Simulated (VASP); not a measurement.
Set up this calculation in VASP 6.6.1, as the native input.

```yaml
Task: single point
Functional: PBE
Potentials_or_basis: VASP PAW PBE potentials, release 64 (Rb_sv, Na_pv, Sr_sv, S)
Cutoff: 520 eV
k_mesh: 3 × 3 × 2
Occupations: fermi-dirac, width 0.05 eV
Spin: no spin polarisation
Dipole_correction: no
Further_INCAR_settings: ALGO = Fast; EDIFF = 1e-06; NBANDS = 32
```

The structure of Rb2NaSrS2 (a cell with a defect) lies in POSCAR:

```
Rb2NaSrS2
1.0
    4.7763890000     -0.0091710000      0.0155720000
   -0.0091710000      4.7473680000     -0.0148600000
    0.0250650000     -0.0239200000      7.6948720000
Rb Na Sr S
2 1 1 2
Direct
    0.0017335001      0.5422660534      0.6145322599
    0.5203978407      0.0182977527      0.3351002160
    0.9919446446      0.0401603269     -0.0138910406
    0.4847869856      0.5094719867      0.0114558957
    0.9626857106      0.4914398364      0.2040118217
    0.4993862467      0.9893364387      0.7973360826
```

The cell was built by a generator and needn't be a form met in nature.

The input as run:

INCAR

```
SYSTEM = Rb2NaSrS2
ALGO = Fast
EDIFF = 1E-6
ENCUT = 520
GGA = PE
ISIF = 2
ISMEAR = -1
LASPH = .True.
LCHARG = .False.
LREAL = .False.
LWAVE = .False.
NBANDS = 32
NELM = 100
PREC = Accurate
SIGMA = 0.05
```

KPOINTS

```
k-points
0
Gamma
  3 3 2
  0 0 0
```

Potentials or basis: VASP PAW PBE potentials, release 64 (Rb_sv, Na_pv, Sr_sv, S).

Launch:

```sh
$ cat potpaw_PBE.64/Rb_sv/POTCAR potpaw_PBE.64/Na_pv/POTCAR potpaw_PBE.64/Sr_sv/POTCAR potpaw_PBE.64/S/POTCAR > POTCAR
$ mpirun -np 1 vasp_std > vasp.out
```

It gave:

- Pressure: 4.8 GPa
- Largest force: 0.785 eV/Å
- Band gap on the k mesh: none (metal or under the smearing width)

Caveat: the k mesh is coarse (spacing up to 0.44 Å⁻¹), so the values aren't converged.

Run time: 2.7 min on 1 thread of Intel(R) Xeon(R) 6975P-C (Granite Rapids) (shared host), peak memory 0.3 GiB.
